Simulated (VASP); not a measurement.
```xyz
3
Lattice="0.0000 2.7730 2.7698 2.7641 0.0000 2.7698 2.7641 2.7730 0.0000" Properties=species:S:1:pos:R:3 pbc="T T T"
Si     1.3821     1.3865     1.3849
Si     4.1462     4.1595     4.1547
Ni     0.0402     0.0000     0.0000
```

The base run (VASP): PBE GGA, plane waves, VASP's PBE PAW potentials (set 64). Settings: 400 eV cut-off, 9×9×9 Γ-centred mesh, first-order Methfessel-Paxton smearing of 0.10 eV, potentials Si Ni.

One setting is varied; ΔE counts from the base run. The base run took about 20 core-seconds. Costs are core time on shared hosts, one run each; read them as rough ratios.

Pressures at a finite cut-off, here 400 eV, hold a Pulay part, which this task's highest cut-off puts under 0.2 GPa.

```
setting                               cost over the base run  electronic steps  ΔE (meV/atom)  pressure (GPa)
------------------------------------  ----------------------  ----------------  -------------  --------------
KPOINTS 5×5×5 Monkhorst-Pack mesh                  about 1/3                14           17.6           -7.00
KPOINTS 7×7×7 Monkhorst-Pack mesh       within a factor of 2                14            1.9           -7.38
KPOINTS 6×6×6 Monkhorst-Pack mesh       within a factor of 2                14            6.5           -6.85
base run                                           reference                14            0.0           -6.35
KPOINTS 10×10×10 Monkhorst-Pack mesh           about 4 times                14            2.7           -6.52
```

Left out are runs that failed, have no time on record or changed the cell.

The compound is NiSi2 in the fluorite structure. The cell was not relaxed at this level, it is distorted from the ideal structure.
